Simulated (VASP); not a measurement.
A run of VASP 6.6.1 is set up as follows.

Contents of INCAR:

```
SYSTEM = Ge4Br
PREC     = Accurate       ! precision mode
ENCUT    = 700            ! plane-wave cutoff, eV
EDIFF    = 1E-6           ! SCF threshold, eV
ISMEAR   = 0              ! smearing method
SIGMA    = 0.03           ! smearing width, eV
LREAL    = .FALSE.        ! projectors in reciprocal space
LASPH    = .TRUE.         ! aspherical terms in the spheres
NELM     = 60             ! most SCF steps
ALGO     = Normal         ! electronic algorithm
ISIF     = 2              ! what is computed and relaxed
LWAVE    = .FALSE.        ! write WAVECAR
LCHARG   = .TRUE.         ! write CHGCAR
LDIPOL   = .TRUE.       
IDIPOL   = 3            
DIPOL    = 0.5 0.5 0.500
GGA      = PE             ! functional
LVHAR    = .TRUE.       
LVACPOTAV= .TRUE.       
KPAR     = 4
```

File KPOINTS:

```
Automatic mesh
0
G
  7 7 1
  0 0 0
```

POSCAR

```
Ge4Br                                   
1.0
    4.0702056100      0.0000000000      0.0000000000
   -2.0351028600      3.5249014400      0.0000000000
    0.0000000000      0.0000000000     29.4807684000
  Ge              Br            
     8     2
Direct
     0.0000000000000000    0.0000000000000000    0.3172537002288808
     0.6666669999999968    0.3333330000000032    0.3444051393286582
     0.6666669999999968    0.3333330000000032    0.4291302670861626
     0.3333330000000032    0.6666669999999968    0.4576831957412560
     0.3333330000000032    0.6666669999999968    0.5423168042587438
     1.0000000000000000    0.0000000000000000    0.5708697329138374
     1.0000000000000000    0.0000000000000000    0.6555948606713418
     0.6666669999999968    0.3333330000000032    0.6827462997711192
     0.6666669999999968    0.3333330000000032    0.7620016547312738
     0.0000000000000000    0.0000000000000000    0.2379983452687262
```

Potentials or basis: VASP PAW PBE potentials, release 64 (Ge_d, Br).

The run is started by

```bash
$ cat potpaw_PBE.64/Ge_d/POTCAR potpaw_PBE.64/Br/POTCAR > POTCAR
$ mpirun -np 4 vasp_std > vasp.out
```

Question: What does it give for the work function of the upper face?

Answer: 5.47 eV.

Question: Estimate the work function of the lower face.

Answer: 5.47 eV.

Question: Estimate the largest force.

Answer: 0.008 eV/Å.

Question: What does it give for the band gap on the k mesh?

Answer: None (metal or under the smearing width).

Forces in eV/Å, atoms in the order of the input:
```
Ge   0.000  0.000  0.008
Ge   0.000  0.000  0.005
Ge   0.000  0.000  0.004
Ge   0.000  0.000  0.003
Ge   0.000  0.000 -0.003
Ge   0.000  0.000 -0.004
Ge   0.000  0.000 -0.005
Ge   0.000  0.000 -0.008
Br   0.000  0.000 -0.008
Br   0.000  0.000  0.008
```

The VASP run behind this took 2.6 min of wall time on 4 MPI ranks of AMD EPYC 9R14 (Zen 4). The host was shared, so the time is rough.
